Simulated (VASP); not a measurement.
OSZICAR of a VASP run on Lu (hcp):

File OSZICAR:
```
       N       E                     dE             d eps       ncg     rms          rms(c)
DAV:   1     0.432200981813E+02    0.43220E+02   -0.84540E+03  8093   0.143E+03
DAV:   2    -0.659409311370E+01   -0.49814E+02   -0.48584E+02  7616   0.695E+02
DAV:   3    -0.880864351436E+01   -0.22146E+01   -0.21066E+01  7963   0.632E+01
DAV:   4    -0.890088864624E+01   -0.92245E-01   -0.89086E-01  8255   0.963E+00
DAV:   5    -0.890440985120E+01   -0.35212E-02   -0.35110E-02  7561   0.176E+00    0.252E+01
DAV:   6    -0.889291694830E+01    0.11493E-01   -0.34427E-02  7504   0.424E+00    0.150E+01
DAV:   7    -0.890022178703E+01   -0.73048E-02   -0.64433E-02  7208   0.562E+00    0.375E-01
DAV:   8    -0.890009802825E+01    0.12376E-03   -0.44742E-03  7394   0.942E-01    0.102E-01
DAV:   9    -0.890010806134E+01   -0.10033E-04   -0.20527E-04  7718   0.231E-01    0.297E-02
DAV:  10    -0.890010338846E+01    0.46729E-05   -0.22525E-05  7794   0.758E-02    0.326E-02
DAV:  11    -0.890010389938E+01   -0.51092E-06   -0.14875E-06  7494   0.168E-02    0.249E-03
DAV:  12    -0.890010407046E+01   -0.17107E-06   -0.39542E-08  4366   0.608E-03    0.129E-03
DAV:  13    -0.890010406685E+01    0.36082E-08   -0.20907E-08  3901   0.835E-03
   1 F= -.89001041E+01 E0= -.89003434E+01  d E =0.718086E-03
```

### Question
Which electronic solver shows in the log?

### Answer
It is blocked Davidson (ALGO = Normal, or the opening steps of other solvers). The INCAR had ALGO = Normal.

### Question
Can the final energy be trusted as converged?

### Answer
Self-consistency was reached. It stopped with EDIFF = 1E-7, NELM = 100 (PBE GGA, plane waves, VASP's PBE PAW potentials (set 64)).

The compound is Lu in the hcp structure. This cell was strained or had an atom moved on purpose.
